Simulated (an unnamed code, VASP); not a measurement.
# Cross-check of Zr2CSO (Zr2COS MXene monolayer) between VASP and the unnamed code, part 2 of 2

Wanted: the spread between two codes on one cell, functional and k mesh. The cell is taken from a series of runs on this material, whose earlier steps may have relaxed, scaled, displaced or heated it; both programs get it as it stands.

VASP 6.6.1 and the unnamed code.

So far: The structure; VASP: single point, PBE with D3(BJ); the unnamed code: single point, PBE with D3(BJ); Comparison.

### 5. The unnamed code: single point, PBE, spin-orbit coupling

Level of this step: the unnamed code beside VASP: Kohn-Sham DFT, plane waves, PBE, spin-orbit coupling (unnamed code).

A single point takes one fixed geometry, so differences don't come from the geometry; what else differs is listed under the comparison.

The cell is taken from a series of runs on this material, whose earlier steps may have relaxed, scaled, displaced or heated it; both programs get it as it stands.

File input.yaml:

```yaml
crystal:
  lattice:
    - [3.361276807, 0.0, 0.0]
    - [-1.6806384035, 2.910951104, 0.0]
    - [0.0, 0.0, 23.2239042593]
  atoms:
    - { symbol: S, position: [0.3333333333, 0.6666666667, 0.3875317388] }
    - { symbol: Zr, position: [0.6666666667, 0.3333333333, 0.4565837297] }
    - { symbol: C, position: [0.0, 0.0, 0.5138745153] }
    - { symbol: Zr, position: [0.3333333333, 0.6666666667, 0.5741334605] }
    - { symbol: O, position: [0.6666666667, 0.3333333333, 0.6124682612] }
kpoints:
  mp_grid: { grid: [12, 12, 1] }
  band_path:
    path: [[0, 0, 0], [0.5, 0, 0], [0.33333333, 0.33333333, 0], [0, 0, 0]]
    npoints: 16
hamiltonian:
  xc: pbe
  pseudopotentials: { kind: paw_fr }
magnetization:
  noncollinear: true
  spin_orbit: true
scf:
  occupations: { method: fermi_dirac, width: 0.05 }
  convergence: { dr2_threshold: 1.0e-09 }
efield:
  axis: 3
  dipole_correction: true
  ramp_position: 0.97
  ramp_width: 0.06
  amplitude: 0
output:
  write_potential: true
  write_density: true
  volumetric_format: npy
```

Started as:

```
> dft run input.yaml --threads 4 --pin off --max-ram 6144MiB --backend cpu --events-out ev --progress --plain --runs-dir out
```

Numbers of over 12 decimals in the logs are rounded to 6 here.

The program printed:

```text
[...]
non-collinear run that drives no moment, with spin-orbit: no starting moment large enough to seed its density (crystal.atoms[].spin), no starting occupations that ask for one, no magnetisation constraint and no magnetic field, so the semilocal B_xc is pinned to zero
Crystal: 5 atoms, lattice volume = 227.235 Å³
[...]
k-point 1: bands = [... 36 lower, -0.1669, -0.1226, 0.1298, 0.1408, 1.4416, 1.4662, 1.9062, 1.9066, ... 6 higher]
  k-point 2: bands = [... 36 lower, -0.5145, -0.4680, -0.3130, -0.2986, 1.0890, 1.1015, 2.3567, 2.3619, ... 6 higher]
  k-point 18: bands = [... 36 lower, -1.9639, -1.9394, -1.8608, -1.8255, 2.1440, 2.1737, 2.6465, 2.6473, ... 6 higher]
[key lines of the parts left out:]
SCF converged after 12 iterations
Magnetization: |M| = 0.0000 μB,  M = (+0.0000, +0.0000, +0.0000) μB
Free energy (F): -10095.733310 eV
Fermi energy:    0.243306 eV
Dipole field:    D = 0.061809 V/Å  (p = 0.077619 e·Å, saw-weighted, corrected)
Work function:   Φ+ = 4.7077 eV   Φ− = 6.1432 eV
```

Wall time 38 s (4 threads of Arm Neoverse V2, shared host).

### 6. VASP: single point, PBE, spin-orbit coupling

The same cell, functional, mesh and smearing now go to VASP, with its own data sets.

File INCAR:

```
SYSTEM = Zr2CSO
PREC = Accurate
ENCUT = 520
EDIFF = 1E-06
NELM = 200
ISMEAR = -1
SIGMA = 0.05
LREAL = .FALSE.
ALGO = Normal
GGA = PE
LNONCOLLINEAR = .TRUE.
MAGMOM = 0 0 0 0 0 0 0 0 0 0 0 0 0 0 0
NBANDS = 52
GGA_COMPAT = .FALSE.
LASPH = .TRUE.
LSORBIT = .TRUE.
LMAXMIX = 4
LORBIT = 11
LWAVE = .FALSE.
LCHARG = .FALSE.
ISIF = 2
LDIPOL = .TRUE.
IDIPOL = 3
DIPOL = 0.5 0.5 0.51
LVHAR = .TRUE.
NELMDL = -8
KPAR = 2
```

File POSCAR:

```
Zr2CSO
1.0
    3.3612768070      0.0000000000      0.0000000000
   -1.6806384035      2.9109511040      0.0000000000
    0.0000000000      0.0000000000     23.2239042593
S Zr C O
1 2 1 1
Direct
    0.3333333333      0.6666666667      0.3875317388
    0.6666666666      0.3333333334      0.4565837297
    0.3333333333      0.6666666667      0.5741334605
    1.0000000000      0.0000000000      0.5138745153
    0.6666666666      0.3333333334      0.6124682612
```

File KPOINTS:

```
Automatic mesh
0
Gamma
12 12 1
0 0 0
```

The projector-augmented-wave data sets are S, Zr_sv, C and O (PBE family, release 64).

Started as:

```
> mpirun -np 2 vasp_ncl
```

The program printed:

```text
[... set-up lines as in an earlier step ...]
 entering main loop
       N       E                     dE             d eps       ncg     rms          rms(c)
DAV:   1     0.407558746761E+03    0.40756E+03   -0.18956E+04  3752   0.130E+03
DAV:   2    -0.269861583224E+01   -0.41026E+03   -0.39789E+03  4168   0.367E+02
DAV:   3    -0.474743028570E+02   -0.44776E+02   -0.43964E+02  4384   0.108E+02
DAV:   4    -0.515152065138E+02   -0.40409E+01   -0.40323E+01  5728   0.299E+01
[...]
DAV:  27    -0.438936406588E+02   -0.43297E-05   -0.19859E-07  2524   0.148E-03    0.433E-04
DAV:  28    -0.438936448847E+02   -0.42259E-05   -0.26961E-07  2512   0.136E-03    0.468E-04
DAV:  29    -0.438936457117E+02   -0.82704E-06   -0.48367E-08  2204   0.788E-04
   1 F= -.43893646E+02 E0= -.43890931E+02  d E =-.543012E-02  mag=    -0.0000    -0.0000     0.0000
```

Parts of OUTCAR (step 6):

```text
  Total        1.4522026      1.4522026      0.6966592     -0.0000000      0.0000000     -0.0000000
  in kB       10.2391374     10.2391374      4.9119792     -0.0000000      0.0000000     -0.0000000
  external PRESSURE =       8.4634180 kB  Pullay stress =       0.0000000 kB

 POSITION                                       TOTAL-FORCE (eV/Angst)
 -----------------------------------------------------------------------------------
     -0.00000      1.94063      9.00000         0.000000     -0.000000     -0.125585
      1.68064      0.97032     10.60366         0.000000      0.000000     -0.060872
     -0.00000      1.94063     13.33362         0.000000     -0.000000      0.108461
      0.00000      0.00000     11.93417         0.000000     -0.000000      0.013805
      1.68064      0.97032     14.22390        -0.000000      0.000000      0.064191
 -----------------------------------------------------------------------------------
    total drift:                                0.000002     -0.000001     -0.000075

  FREE ENERGIE OF THE ION-ELECTRON SYSTEM (eV)
  ---------------------------------------------------
  free  energy   TOTEN  =       -43.8936457117 eV

  energy  without entropy=      -43.8882155935  energy(sigma->0) =      -43.89093065

 magnetization (x)
# of ion       s       p       d       tot
------------------------------------------
    1        0.000   0.000   0.000   0.000
    2        0.000   0.000   0.000   0.000
    3        0.000  -0.000   0.000   0.000
    4       -0.000   0.000   0.000  -0.000
    5       -0.000   0.000   0.000  -0.000
--------------------------------------------------
tot         -0.000   0.000   0.000   0.000

 magnetization (y)
# of ion       s       p       d       tot
------------------------------------------
    1        0.000   0.000   0.000   0.000
    2        0.000   0.000  -0.000  -0.000
    3        0.000   0.000   0.000   0.000
    4        0.000   0.000   0.000   0.000
    5        0.000   0.000   0.000   0.000
--------------------------------------------------
tot          0.000   0.000  -0.000  -0.000

 magnetization (z)
# of ion       s       p       d       tot
------------------------------------------
    1       -0.000  -0.000   0.000  -0.000
    2       -0.000   0.000   0.000  -0.000
    3        0.000  -0.000   0.000   0.000
    4        0.000   0.000   0.000   0.000
    5        0.000   0.000   0.000   0.000
--------------------------------------------------
tot         -0.000  -0.000   0.000  -0.000

[... 1 part as in an earlier step ...]

[... 2 further parts left out ...]
[key lines of the parts left out:]
E-fermi :  -1.0690
```

### 7. Side by side

What differs besides the data sets and the points named for the pairs above, as far as they apply: spin-orbit coupling enters by fully relativistic files in the unnamed code and inside the spheres in VASP. Total energies have different zeros and are not compared.

Compared:

```csv
quantity,unnamed code,VASP,difference
"work function, lower of the two faces (eV)",4.71,4.72,-0.02
"work function, higher of the two faces (eV)",6.14,6.13,+0.01
```

Where the cell holds vacuum, a pressure given here is an average over it and none of the material.

### 8. Outcome

| Item | Value |
| --- | --- |
| difference in work function, lower of the two faces (single point, PBE with D3(BJ)) | -0.012 eV |
| difference in work function, lower of the two faces (single point, PBE, spin-orbit coupling) | -0.015 eV |

The difference in work function, lower of the two faces is -0.012 eV (single point, PBE with D3(BJ)). How closely two codes agree says nothing of how well the functional describes the real material.

[Lines on the potential files, build, host, timing and source positions are cut from VASP's logs without a mark.]

[Logs are printed without paths, hosts, clocks, repeated set-up lines and the standing remarks that a program may print on its own settings, such as how far it seeks lower states.]

[Hosts, paths, dates, database ids (printed as entryN), source tags and the programs' standing remarks are cut or masked in the printed files.]

[VASP runs that did not converge can be left out without a line of their own.]
